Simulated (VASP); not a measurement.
VASP runs on MnSb (NiAs type) share one base input (PBE GGA, plane waves, VASP's PBE PAW potentials (set 64)) and change the settings named in each case.

KPOINTS:
```
Automatic mesh
0
Gamma
8 8 5
0 0 0
```

**INCAR**
```
SYSTEM = MnSb
PREC = Accurate
ENCUT = 400
EDIFF = 1E-6
NELM = 100
ALGO = Normal
LREAL = .FALSE.
LASPH = .TRUE.
ISMEAR = 1
SIGMA = 0.1
GGA = PE
LMAXMIX = 4
ISPIN = 2
MAGMOM = 3.6 3.6 0.0 0.0
LORBIT = 10
LWAVE = .FALSE.
LCHARG = .FALSE.
ISIF = 2
```

File POSCAR:
```
MnSb
1
    2.0650000000    -3.5766850000     0.0000000000
    2.0650000000     3.5766850000     0.0000000000
    0.0000000000     0.0000000000     5.7900000000
Mn Sb
2 2
Direct
  0.0000000000   0.0000000000   0.5000000000
  0.0000000000   0.0000000000   0.0000000000
  0.3333330000   0.6666670000   0.2500000000
  0.6666670000   0.3333330000   0.7500000000
```

POTCAR, in this order: Mn_pv Sb (PBE.64 set). Program: vasp_std.

| change | E(σ→0) (eV/atom) | pressure (GPa) | moment (μB) | −TS (eV) |
|---|---|---|---|---|
| base run | -6.5789 | -3.12 | 6.70 | -0.0002 |
| ISPIN = 1, the spin start removed | -6.0808 | -16.31 | - | -0.0048 |
| MAGMOM = 0 0 0 0 | -6.0808 | -16.32 | 0.00 | -0.0048 |
| MAGMOM = 0.72 0.72 0.0 0.0 | -6.5789 | -3.10 | 6.71 | -0.0002 |
| MAGMOM = 5.6 5.6 0.0 0.0 | -6.5789 | -3.10 | 6.71 | -0.0002 |
| MAGMOM = 3.6 -3.6 0.0 0.0 | -6.5246 | -3.77 | 0.00 | 0.0023 |
| NUPDOWN = 0 | -6.0808 | -16.38 | 0.00 | -0.0048 |
| NUPDOWN = 1 | -6.1241 | -14.57 | 1.00 | -0.0002 |
| NUPDOWN = 2 | -6.1937 | -14.31 | 2.00 | -0.0035 |
| NUPDOWN = 5 | -6.4864 | -9.09 | 5.00 | 0.0000 |
| NUPDOWN = 7 | -6.5760 | -1.90 | 7.00 | -0.0019 |
 Unless said otherwise, spin-orbit coupling is left out, though it shifts the bands of the heavy elements here. The base run's pressure lies -0.44 GPa from that at 750 eV (Pulay error).

Left out are runs that ran out of time, are held back, or changed the cell or the kind of run, fixed moments of cells without a moment, rows past the twelfth, gaps on odd meshes, pressures of charged cells and columns that move by less than the noise.

The compound is MnSb in the NiAs type structure. The cell was not relaxed at this level.
